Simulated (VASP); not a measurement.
Output of a VASP run:

OSZICAR:
```
...
       N       E                     dE             d eps       ncg     rms          rms(c)
DAV:   1    -0.224322653068E+03    0.32374E-02   -0.72001E-01   276   0.162E+00    0.571E-01
RMM:   2    -0.224325995162E+03   -0.33421E-02   -0.40333E-02   276   0.459E-01    0.859E-02
RMM:   3    -0.224326621302E+03   -0.62614E-03   -0.71125E-03   280   0.205E-01    0.186E-01
RMM:   4    -0.224326607661E+03    0.13641E-04   -0.97837E-04   285   0.844E-02    0.132E-01
RMM:   5    -0.224326569651E+03    0.38010E-04   -0.54094E-04   276   0.478E-02    0.314E-02
RMM:   6    -0.224326569815E+03   -0.16439E-06   -0.84476E-05   243   0.220E-02
  27 F= -.22432657E+03 E0= -.22432657E+03  d E =-.405695E-02
       N       E                     dE             d eps       ncg     rms          rms(c)
DAV:   1    -0.224325895025E+03    0.67463E-03   -0.44209E-01   276   0.127E+00    0.446E-01
RMM:   2    -0.224327900007E+03   -0.20050E-02   -0.24340E-02   276   0.360E-01    0.691E-02
RMM:   3    -0.224328299379E+03   -0.39937E-03   -0.43557E-03   279   0.162E-01    0.143E-01
RMM:   4    -0.224328303711E+03   -0.43317E-05   -0.63123E-04   290   0.673E-02    0.108E-01
RMM:   5    -0.224328279604E+03    0.24107E-04   -0.32339E-04   276   0.374E-02    0.217E-02
RMM:   6    -0.224328282221E+03   -0.26168E-05   -0.54863E-05   223   0.177E-02
  28 F= -.22432828E+03 E0= -.22432828E+03  d E =-.171241E-02
       N       E                     dE             d eps       ncg     rms          rms(c)
DAV:   1    -0.224323268043E+03    0.50116E-02   -0.10440E+00   276   0.196E+00    0.697E-01
RMM:   2    -0.224327932943E+03   -0.46649E-02   -0.57458E-02   276   0.554E-01    0.103E-01
RMM:   3    -0.224328896857E+03   -0.96391E-03   -0.10439E-02   279   0.250E-01    0.216E-01
RMM:   4    -0.224328916631E+03   -0.19774E-04   -0.15159E-03   290   0.104E-01    0.166E-01
RMM:   5    -0.224328856768E+03    0.59863E-04   -0.76661E-04   277   0.577E-02    0.314E-02
RMM:   6    -0.224328866614E+03   -0.98460E-05   -0.13564E-04   263   0.271E-02    0.315E-02
RMM:   7    -0.224328856019E+03    0.10595E-04   -0.90470E-05   248   0.169E-02    0.204E-02
RMM:   8    -0.224328855652E+03    0.36665E-06   -0.11838E-05   171   0.863E-03
  29 F= -.22432886E+03 E0= -.22432886E+03  d E =-.228584E-02
       N       E                     dE             d eps       ncg     rms          rms(c)
DAV:   1    -0.224328519797E+03    0.33622E-03   -0.83074E-02   276   0.552E-01    0.200E-01
RMM:   2    -0.224328884471E+03   -0.36467E-03   -0.45563E-03   276   0.156E-01    0.290E-02
RMM:   3    -0.224328959269E+03   -0.74798E-04   -0.81430E-04   278   0.705E-02    0.553E-02
RMM:   4    -0.224328959142E+03    0.12664E-06   -0.11947E-04   263   0.294E-02    0.337E-02
RMM:   5    -0.224328958022E+03    0.11201E-05   -0.42898E-05   204   0.148E-02
  30 F= -.22432896E+03 E0= -.22432896E+03  d E =-.238821E-02
       N       E                     dE             d eps       ncg     rms          rms(c)
DAV:   1    -0.224329541379E+03   -0.58224E-03   -0.12100E-01   276   0.685E-01    0.277E-01
RMM:   2    -0.224330115314E+03   -0.57394E-03   -0.69499E-03   276   0.199E-01    0.391E-02
RMM:   3    -0.224330200718E+03   -0.85404E-04   -0.10956E-03   278   0.866E-02    0.681E-02
RMM:   4    -0.224330194247E+03    0.64714E-05   -0.16887E-04   274   0.364E-02    0.401E-02
RMM:   5    -0.224330194150E+03    0.97258E-07   -0.68078E-05   252   0.184E-02
  31 F= -.22433019E+03 E0= -.22433019E+03  d E =-.123613E-02
```

### OUTCAR
```
------------------------ aborting loop because EDIFF is reached ----------------------------------------
  FORCE on cell =-STRESS in cart. coord.  units (eV):
  Direction    XX          YY          ZZ          XY          YZ          ZX
  --------------------------------------------------------------------------------------
  Total        4.8216087      5.2251558      4.8134121      1.2689502     -1.2367888     -2.3723389
  in kB        6.2060757      6.7254964      6.1955255      1.6333140     -1.5919178     -3.0535275
  external PRESSURE =       6.3756992 kB  Pullay stress =       0.0000000 kB
  volume of cell :     1244.76
      direct lattice vectors                 reciprocal lattice vectors
     0.000000000  8.537915027  8.537915027    -0.058562307  0.058562307  0.058562307
     8.537915027  0.000000000  8.537915027     0.058562307 -0.058562307  0.058562307
     8.537915027  8.537915027  0.000000000     0.058562307  0.058562307 -0.058562307
 POSITION                                       TOTAL-FORCE (eV/Angst)
 -----------------------------------------------------------------------------------
      0.01997      8.54647      8.54600        -0.003544      0.006989     -0.013094
     11.39679      2.87559      8.53038        -0.002654      0.007091      0.006872
     14.24750     14.26243     17.04965        -0.002535      0.014652      0.001582
      2.83698      0.11284      2.85701        -0.003169     -0.005973      0.001615
      5.69839      2.87507      2.83203        -0.008639      0.005855     -0.001084
      8.64417     14.21594     11.34000        -0.012034      0.008353      0.005428
      5.68641      8.54668     14.21067         0.005770      0.004962      0.001983
      8.54207     11.35378     14.22433        -0.000533      0.006140      0.003466
     11.41693     14.21820     14.11457         0.008405      0.000350      0.010733
      0.07682      2.84592      2.87158         0.002223     -0.000293     -0.009322
     11.38926      5.70531     11.37640         0.004653      0.003935     -0.007687
     14.26004      8.56393     11.37696         0.002535     -0.003578     -0.002646
      2.82365      2.84901      5.61440         0.000903     -0.006237     -0.002819
      5.66516      5.63892      5.77219        -0.000035     -0.001901      0.005572
     14.21548     11.33253      8.55158         0.005892      0.000201     -0.001477
      8.45650      5.63916      8.56165        -0.005005     -0.004048      0.007458
     11.38364      8.56581      8.50055         0.001344     -0.005260      0.005014
      8.54579      5.70531     14.22456         0.007553     -0.002630     -0.013104
      2.84995      8.53585      5.69841         0.002007     -0.001122     -0.003051
     14.23263     11.44041     14.18753        -0.001890      0.005373      0.003399
      2.85548      5.69863      8.53938        -0.000105     -0.001764      0.006619
      5.67937      8.53931      8.54820        -0.001386     -0.011315      0.000446
      8.57472     11.44130      8.53089        -0.000765     -0.005577      0.000584
      5.69294      5.69905     11.37290        -0.003761     -0.004321      0.003616
      8.53055      8.53650     11.37947         0.005278     -0.003175     -0.005446
     11.41071     11.33916     11.35484        -0.008135      0.004991      0.003705
      4.29612      4.31030      4.25381        -0.001530      0.005315      0.002265
      7.13206      7.00722      4.32066         0.003376     -0.009513      0.007192
     10.00497     10.02161      4.22758        -0.008068     -0.003391      0.006508
      7.10320      4.19858      7.12488        -0.004896      0.007671      0.007634
      9.90070      7.00867      7.08860        -0.008467      0.001145      0.007079
     12.79016      9.96368      7.08638         0.000877     -0.004038      0.002099
      9.97312      4.30944      9.93340         0.000239      0.003714      0.000528
     12.81957      7.14212      9.94202        -0.007429      0.008507     -0.005656
     15.68004      9.96221      9.97786         0.002186      0.005256     -0.003392
      4.26874      7.12215      7.12313        -0.004501     -0.008933     -0.009155
      7.01996     10.07325      7.20480         0.013218     -0.024489     -0.009265
      9.98637     12.83542      7.10157         0.003917     -0.003828     -0.000743
      7.10673      7.12470      9.95798         0.002015     -0.013398      0.007355
      9.95168      9.94702      9.93007         0.008170     -0.003101      0.000644
      8.06726      8.01655      6.15201         0.011307      0.013698     -0.001932
     12.81182     12.79292      9.95607         0.006825     -0.012446     -0.001546
      9.96792      7.13499     12.79910         0.009186      0.000037     -0.009762
     12.83537      9.94486     12.81111        -0.008546      0.001533      0.001298
     15.66803     12.83594     12.78319        -0.001541     -0.003739     -0.008706
      4.29353     10.00449      9.93545        -0.002236     -0.002268     -0.003079
      7.13088     12.86354      9.95835        -0.014495      0.001973     -0.001807
     10.00424     15.68261      9.95867        -0.006322      0.002897     -0.004119
      7.11246      9.96935     12.78548         0.003131      0.003969     -0.004809
      9.97908     12.75782     12.77924        -0.000033      0.009183      0.007401
     12.81152     15.68231     12.76329         0.000249      0.001448      0.007768
      9.98109      9.96882     15.65481         0.006893      0.005694     -0.007444
     12.80075     12.86378     15.62740         0.002367      0.008862      0.014004
     15.66875     15.68540     15.63842         0.001735     -0.003454     -0.008718
 -----------------------------------------------------------------------------------
    total drift:                                0.032482     -0.014658     -0.033194
...
```
(Selected blocks of OUTCAR.)

**POSCAR**
```
Mg26S28
1
    0.0000000000     8.5379150274     8.5379150274
    8.5379150274     0.0000000000     8.5379150274
    8.5379150274     8.5379150274     0.0000000000
Mg S
26 28
Direct
  0.0000000000   0.0000000000   0.0000000000
  0.0000000000   0.0000000000   0.3333330000
  0.0000000000   0.0000000000   0.6666670000
  0.0000000000   0.3333330000   0.0000000000
  0.0000000000   0.3333330000   0.3333330000
  0.0000000000   0.3333330000   0.6666670000
  0.0000000000   0.6666670000   0.0000000000
  0.0000000000   0.6666670000   0.3333330000
  0.0000000000   0.6666670000   0.6666670000
  0.3333330000   0.0000000000   0.0000000000
  0.3333330000   0.0000000000   0.3333330000
  0.3333330000   0.0000000000   0.6666670000
  0.3333330000   0.3333330000   0.0000000000
  0.3333330000   0.3333330000   0.3333330000
  0.3333330000   0.6666670000   0.0000000000
  0.3333330000   0.6666670000   0.3333330000
  0.3333330000   0.6666670000   0.6666670000
  0.6666670000   0.0000000000   0.0000000000
  0.6666670000   0.0000000000   0.3333330000
  0.6666670000   0.0000000000   0.6666670000
  0.6666670000   0.3333330000   0.0000000000
  0.6666670000   0.3333330000   0.3333330000
  0.6666670000   0.3333330000   0.6666670000
  0.6666670000   0.6666670000   0.0000000000
  0.6666670000   0.6666670000   0.3333330000
  0.6666670000   0.6666670000   0.6666670000
  0.2500000000   0.2500000000   0.2500000000
  0.2515690000   0.2473110000   0.5804890000
  0.2450110000   0.2520840000   0.9195980000
  0.2500000000   0.5833330000   0.2500000000
  0.2534820000   0.5795090000   0.5840420000
  0.2500000000   0.5833330000   0.9166670000
  0.2500000000   0.9166670000   0.2500000000
  0.2500000000   0.9166670000   0.5833330000
  0.2500000000   0.9166670000   0.9166670000
  0.5833330000   0.2500000000   0.2500000000
  0.5838630000   0.2524120000   0.5770300000
  0.5833330000   0.2500000000   0.9166670000
  0.5833330000   0.5833330000   0.2500000000
  0.5833330000   0.5833330000   0.5833330000
  0.3312510000   0.3321170000   0.6643740000
  0.5833330000   0.5833330000   0.9166670000
  0.5833330000   0.9166670000   0.2500000000
  0.5833330000   0.9166670000   0.5833330000
  0.5833330000   0.9166670000   0.9166670000
  0.9166670000   0.2500000000   0.2500000000
  0.9166670000   0.2500000000   0.5833330000
  0.9166670000   0.2500000000   0.9166670000
  0.9166670000   0.5833330000   0.2500000000
  0.9166670000   0.5833330000   0.5833330000
  0.9166670000   0.5833330000   0.9166670000
  0.9166670000   0.9166670000   0.2500000000
  0.9166670000   0.9166670000   0.5833330000
  0.9166670000   0.9166670000   0.9166670000
```

### Question
Write an INCAR and KPOINTS that could have produced this output.

### Answer
This is not unique; one that fits is the input of the run itself, PBE GGA, plane waves, VASP's PBE PAW potentials (set 64).

KPOINTS:
```
Automatic
0
G
1 1 1
```

### INCAR
```
# general
SYSTEM=Mg26S28
PREC  =Normal
ENCUT =400   # plane-wave cut-off (eV)
LREAL =Auto
LASPH =T
ISYM  =0

# electronic loop
EDIFF =1E-5   # SCF stop (eV)
NELM  =100   # most electronic steps
NELMIN=4
ALGO  =Fast

# smearing
ISMEAR=0
SIGMA =0.05   # width (eV)

# functional
GGA   =PE

# ions
IBRION=2   # conjugate gradients
NSW   =60
ISIF  =2   # forces and stress, cell fixed
EDIFFG=-0.03   # ionic stop

# output
LWAVE =F
LCHARG=F
```

POTCAR, in this order: Mg S (PBE.64 set). Program: vasp_gam.

The supercell is sampled at Γ alone, which is coarse: total energies, pressure and levels can be off, energies of defects by several tenths of an eV.

The cell is a supercell with a defect, built from a database entry that may be metastable or hypothetical: S_Mg. The run is not spin-polarised, so no state with unpaired spins was tried.
